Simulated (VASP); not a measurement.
Data:

```
CELL_PARAMETERS angstrom
      0.00000     2.98203     2.98203
      2.98203     0.00000     2.98203
      2.98203     2.98203     0.00000
ATOMIC_POSITIONS crystal
  Li 0.25000 0.25000 0.25000
  Li 0.75000 0.75000 0.75000
  Se 0.00000 0.00000 0.00000
```

These are TPSS meta-GGA, VASP's PBE PAW potentials (set 64) (plane waves; VASP) values and carry that method's errors. Settings: 520 eV cut-off, 7×7×7 Γ-centred mesh, tetrahedra with Blöchl corrections, potentials Li_sv Se.

Q: Tabulate the total density of states (states/eV per cell) against energy (eV; zero at the valence-band maximum or, without a gap, the Fermi level).

A: 
```
E (eV) | DOS (states/eV)
    -9.97 |  0.00
    -9.73 |  0.00
    -9.37 |  0.00
    -9.13 |  0.00
    -8.89 |  0.00
    -8.53 |  0.00
    -8.29 |  0.00
    -8.05 |  0.00
    -7.69 |  0.00
    -7.45 |  0.00
    -7.21 |  0.00
    -6.85 |  0.00
    -6.61 |  0.00
    -6.37 |  0.00
    -6.01 |  0.00
    -5.77 |  0.00
    -5.53 |  0.00
    -5.29 |  0.00
    -4.93 |  0.00
    -4.69 |  0.00
    -4.45 |  0.00
    -4.09 |  0.00
    -3.85 |  0.00
    -3.61 |  0.00
    -3.25 |  0.00
    -3.01 |  0.04
    -2.77 | ####### 0.88
    -2.41 | ########################## 3.17
    -2.17 | ############## 1.75
    -1.93 | ######## 1.04
    -1.57 | ################# 2.06
    -1.33 | ########################## 3.23
    -1.09 | ######################## 2.98
    -0.73 | ######################### 3.04
    -0.49 | ################ 2.03
    -0.25 | ####### 0.91
     0.11 |  0.00
     0.35 |  0.00
     0.59 |  0.00
     0.95 |  0.00
     1.19 |  0.00
     1.43 |  0.00
     1.79 |  0.00
     2.03 |  0.00
     2.27 |  0.00
     2.51 |  0.00
     2.87 |  0.00
     3.11 |  0.00
     3.35 | # 0.10
     3.71 | ## 0.24
     3.95 | ### 0.38
     4.19 | #### 0.52
     4.55 | ####### 0.92
     4.79 | ########## 1.24
     5.03 | ############ 1.46
     5.39 | ############### 1.84
     5.63 | ## 0.19
     5.87 |  0.00
     6.23 | ############# 1.62
     6.47 | ############################## 3.70
```
Within 2 eV below the valence-band maximum the largest weight inside VASP's projection spheres is Se p.

The compound is Li2Se in the antifluorite structure. It was relaxed first.
